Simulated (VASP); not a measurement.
OSZICAR of a VASP run on MoS₂ (2H layered):

### OSZICAR
```
...
RMM:  11    -0.190282734884E+01   -0.24952E-04    0.10180E-05  3173   0.909E-03    0.130E-02
RMM:  12    -0.190280924832E+01    0.18101E-04   -0.23240E-05  2942   0.569E-03    0.618E-03
RMM:  13    -0.190280031339E+01    0.89349E-05   -0.83613E-05  3091   0.399E-03    0.292E-03
RMM:  14    -0.190278377467E+01    0.16539E-04   -0.36286E-05  3246   0.293E-03    0.808E-04
RMM:  15    -0.190277319621E+01    0.10578E-04   -0.33576E-05  3327   0.236E-03    0.974E-04
RMM:  16    -0.190278241437E+01   -0.92182E-05   -0.53927E-05  3072   0.154E-03    0.243E-04
RMM:  17    -0.190278701193E+01   -0.45976E-05   -0.52760E-05  3104   0.953E-04    0.117E-04
RMM:  18    -0.190278346595E+01    0.35460E-05    0.71758E-05  2784   0.771E-04    0.500E-05
RMM:  19    -0.190278134615E+01    0.21198E-05    0.38357E-06  2313   0.718E-04    0.469E-05
RMM:  20    -0.190278064736E+01    0.69880E-06    0.73818E-07  2446   0.723E-04    0.193E-05
RMM:  21    -0.190278066019E+01   -0.12829E-07    0.19720E-05  2160   0.714E-04    0.772E-06
 Linear response DOF=           4
 Linear response progress:
  Degree of freedom:   1/  4
       N       E                     dE             d eps       ncg     rms          rms(c)
RMM:   1    -0.848537208113E+00   -0.84854E+00   -0.11938E-01  7053   0.224E+01
RMM:   2    -0.666329751817E+00    0.18221E+00   -0.28151E-01  9020   0.318E+00    0.247E-01
RMM:   3    -0.671581156778E+00   -0.52514E-02   -0.24844E-02 11929   0.793E-01    0.145E-01
RMM:   4    -0.670830693446E+00    0.75046E-03   -0.22432E-03 14117   0.163E-01    0.537E-02
RMM:   5    -0.670614605596E+00    0.21609E-03   -0.10520E-03 14570   0.474E-02    0.753E-03
RMM:   6    -0.670673855252E+00   -0.59250E-04   -0.43110E-04 13043   0.202E-02    0.198E-03
RMM:   7    -0.670686414795E+00   -0.12560E-04   -0.20946E-04 14078   0.873E-03    0.121E-03
RMM:   8    -0.670693052723E+00   -0.66379E-05   -0.80196E-05 13813   0.450E-03    0.738E-04
RMM:   9    -0.670700852451E+00   -0.77997E-05   -0.39369E-05 13512   0.273E-03    0.180E-04
RMM:  10    -0.670701076193E+00   -0.22374E-06   -0.10057E-05 15102   0.157E-03    0.898E-05
RMM:  11    -0.670701294184E+00   -0.21799E-06   -0.56636E-06 15984   0.100E-03    0.698E-05
RMM:  12    -0.670701297418E+00   -0.32338E-08   -0.12476E-06 16368   0.709E-04    0.633E-05
RMM:  13    -0.670702284843E+00   -0.98743E-06   -0.19765E-07 15034   0.600E-04    0.161E-05
RMM:  14    -0.670702575692E+00   -0.29085E-06   -0.58976E-07 16846   0.466E-04    0.112E-05
RMM:  15    -0.670702385627E+00    0.19006E-06    0.60400E-07 16337   0.402E-04    0.214E-05
RMM:  16    -0.670702680629E+00   -0.29500E-06   -0.64133E-07 16665   0.367E-04    0.132E-05
RMM:  17    -0.670702686961E+00   -0.63326E-08    0.34606E-07 17032   0.344E-04    0.340E-06
RMM:  18    -0.670702917709E+00   -0.23075E-06   -0.13175E-06 17555   0.326E-04    0.535E-06
RMM:  19    -0.670702763877E+00    0.15383E-06    0.10736E-06 17210   0.318E-04    0.190E-06
RMM:  20    -0.670703007056E+00   -0.24318E-06   -0.15094E-06 17527   0.310E-04    0.348E-06
RMM:  21    -0.670702835877E+00    0.17118E-06    0.24624E-07 17084   0.307E-04    0.809E-06
RMM:  22    -0.670703004954E+00   -0.16908E-06   -0.12590E-06 17066   0.304E-04    0.742E-06
RMM:  23    -0.670702859034E+00    0.14592E-06    0.11472E-07 16813   0.303E-04    0.925E-06
RMM:  24    -0.670703046338E+00   -0.18730E-06   -0.15086E-06 17195   0.302E-04    0.720E-06
RMM:  25    -0.670702882721E+00    0.16362E-06    0.37858E-07 16914   0.301E-04    0.793E-06
 Linear response progress:
  Degree of freedom:   2/  4
       N       E                     dE             d eps       ncg     rms          rms(c)
RMM:   1    -0.103715374910E+01   -0.10372E+01    0.30875E-01  2565   0.228E+01
RMM:   2    -0.854220848541E+00    0.18293E+00   -0.30702E-01  3178   0.300E+00    0.291E-01
RMM:   3    -0.859364280703E+00   -0.51434E-02   -0.26429E-02  3880   0.751E-01    0.179E-01
RMM:   4    -0.858347773231E+00    0.10165E-02   -0.17200E-03  4162   0.172E-01    0.731E-02
RMM:   5    -0.858100262260E+00    0.24751E-03   -0.34336E-04  4656   0.510E-02    0.295E-02
RMM:   6    -0.858142186166E+00   -0.41924E-04   -0.89716E-05  4401   0.230E-02    0.501E-03
RMM:   7    -0.858177372431E+00   -0.35186E-04   -0.19726E-05  4277   0.876E-03    0.313E-03
RMM:   8    -0.858189513583E+00   -0.12141E-04   -0.13830E-05  4620   0.359E-03    0.227E-03
RMM:   9    -0.858206678918E+00   -0.17165E-04    0.85393E-08  4198   0.285E-03    0.432E-04
RMM:  10    -0.858203852465E+00    0.28265E-05    0.74709E-07  4821   0.120E-03    0.152E-04
RMM:  11    -0.858202621694E+00    0.12308E-05   -0.16667E-06  4480   0.664E-04    0.883E-05
RMM:  12    -0.858202432896E+00    0.18880E-06   -0.10309E-06  4958   0.435E-04    0.485E-05
RMM:  13    -0.858202514477E+00   -0.81581E-07   -0.45103E-07  5029   0.361E-04    0.247E-05
RMM:  14    -0.858202441751E+00    0.72726E-07   -0.85439E-07  4953   0.307E-04    0.120E-05
RMM:  15    -0.858202530963E+00   -0.89212E-07   -0.68578E-07  5072   0.283E-04    0.872E-06
RMM:  16    -0.858202642868E+00   -0.11191E-06   -0.43087E-07  5132   0.274E-04    0.102E-05
RMM:  17    -0.858202583741E+00    0.59128E-07   -0.21751E-07  5049   0.264E-04    0.523E-06
RMM:  18    -0.858202591287E+00   -0.75462E-08   -0.19263E-07  5284   0.259E-04    0.215E-06
RMM:  19    -0.858202621923E+00   -0.30636E-07    0.53440E-08  5173   0.256E-04    0.215E-06
RMM:  20    -0.858202617836E+00    0.40866E-08   -0.28914E-07  5134   0.255E-04    0.224E-06
RMM:  21    -0.858202617529E+00    0.30724E-09   -0.12166E-08  4980   0.255E-04    0.221E-06
 Linear response progress:
  Degree of freedom:   3/  4
       N       E                     dE             d eps       ncg     rms          rms(c)
RMM:   1    -0.104869756243E+00   -0.10487E+00   -0.12874E-01 22141   0.155E+00
RMM:   2    -0.899494695554E-01    0.14920E-01   -0.13495E-02 14642   0.489E-01    0.154E-01
RMM:   3    -0.903633244452E-01   -0.41385E-03   -0.87404E-04 16268   0.108E-01    0.862E-02
RMM:   4    -0.907137121028E-01   -0.35039E-03   -0.14897E-04 16590   0.533E-02    0.126E-02
RMM:   5    -0.906977286386E-01    0.15983E-04   -0.42748E-06 17582   0.133E-02    0.626E-03
RMM:   6    -0.906605631855E-01    0.37165E-04   -0.22776E-06 16936   0.604E-03    0.140E-03
RMM:   7    -0.906717061549E-01   -0.11143E-04   -0.72788E-06 16807   0.197E-03    0.667E-04
RMM:   8    -0.906753189133E-01   -0.36128E-05    0.14805E-06 18615   0.795E-04    0.381E-04
RMM:   9    -0.906767459631E-01   -0.14270E-05    0.13924E-06 19235   0.375E-04    0.149E-04
RMM:  10    -0.906768740568E-01   -0.12809E-06    0.12119E-06 19912   0.242E-04    0.479E-05
RMM:  11    -0.906770563180E-01   -0.18226E-06    0.33923E-07 21524   0.209E-04    0.101E-05
RMM:  12    -0.906770575683E-01   -0.12503E-08    0.51772E-07 22079   0.187E-04    0.525E-06
RMM:  13    -0.906770696076E-01   -0.12039E-07    0.13265E-07 22615   0.182E-04    0.275E-06
RMM:  14    -0.906770614001E-01    0.82075E-08    0.34248E-07 22977   0.181E-04    0.229E-06
RMM:  15    -0.906770661079E-01   -0.47079E-08    0.14749E-07 22409   0.181E-04    0.152E-06
RMM:  16    -0.906770662233E-01   -0.11533E-09    0.24888E-07 22287   0.181E-04    0.139E-06
RMM:  17    -0.906770660674E-01    0.15585E-09    0.14541E-07 22347   0.181E-04    0.124E-06
RMM:  18    -0.906770672160E-01   -0.11486E-08    0.22734E-07 22522   0.181E-04    0.118E-06
RMM:  19    -0.906770657918E-01    0.14243E-08    0.12879E-07 22605   0.181E-04    0.114E-06
RMM:  20    -0.906770668899E-01   -0.10982E-08    0.23404E-07 22736   0.181E-04    0.112E-06
 Linear response progress:
  Degree of freedom:   4/  4
       N       E                     dE             d eps       ncg     rms          rms(c)
RMM:   1    -0.171942416494E+00   -0.17194E+00   -0.16324E-01  5521   0.170E+00
RMM:   2    -0.147947887524E+00    0.23995E-01   -0.15221E-02  3425   0.540E-01    0.404E-01
RMM:   3    -0.148067370952E+00   -0.11948E-03   -0.16816E-03  3644   0.152E-01    0.266E-01
RMM:   4    -0.148278451600E+00   -0.21108E-03   -0.32631E-04  3594   0.763E-02    0.351E-02
RMM:   5    -0.148296146684E+00   -0.17695E-04   -0.30200E-05  3584   0.412E-02    0.179E-02
RMM:   6    -0.148304612350E+00   -0.84657E-05   -0.46644E-06  3970   0.134E-02    0.651E-03
RMM:   7    -0.148303247819E+00    0.13645E-05    0.56939E-06  4118   0.446E-03    0.239E-03
RMM:   8    -0.148305983254E+00   -0.27354E-05    0.34304E-06  4082   0.152E-03    0.757E-04
RMM:   9    -0.148308596526E+00   -0.26133E-05    0.80865E-09  4039   0.716E-04    0.220E-04
RMM:  10    -0.148309095405E+00   -0.49888E-06    0.17581E-06  4333   0.406E-04    0.882E-05
RMM:  11    -0.148308938712E+00    0.15669E-06    0.13520E-06  4464   0.292E-04    0.453E-05
RMM:  12    -0.148308848425E+00    0.90287E-07    0.59577E-07  4612   0.249E-04    0.239E-05
RMM:  13    -0.148308872583E+00   -0.24158E-07    0.51854E-07  4656   0.240E-04    0.898E-06
RMM:  14    -0.148308859512E+00    0.13070E-07    0.94040E-07  4770   0.235E-04    0.467E-06
RMM:  15    -0.148308936645E+00   -0.77133E-07    0.23796E-07  4765   0.234E-04    0.294E-06
RMM:  16    -0.148308955205E+00   -0.18560E-07   -0.88948E-09  4748   0.233E-04    0.139E-06
RMM:  17    -0.148308991757E+00   -0.36552E-07   -0.57386E-07  4411   0.233E-04    0.146E-06
RMM:  18    -0.148308948580E+00    0.43177E-07    0.84094E-08  4437   0.233E-04    0.117E-06
RMM:  19    -0.148308998029E+00   -0.49449E-07   -0.39065E-07  4412   0.234E-04    0.125E-06
 Linear response finished
```

### Question
Which electronic solver shows in the log?

### Answer
It is RMM-DIIS, here as the solver of the linear-response equations. It doesn't tell the ALGO of the ground-state run: the INCAR had ALGO = Normal.

### Question
Can the last energy in the log be read as the crystal's converged total energy?

### Answer
No. It belongs to the linear response to the fourth degree of freedom, an atomic displacement, and isn't a total energy. The response loops all finished, but in those for the first and the fourth degree of freedom, and in the one whose end stands at the top of the log, the energy still changed by more than EDIFF at the last step. The settings were EDIFF = 1E-8, NELM = 100 (LDA (Ceperley-Alder, Perdew-Zunger), plane waves, VASP's LDA PAW potentials (set 64)).

The compound is MoS2 in the 2H layered structure. It was relaxed first.
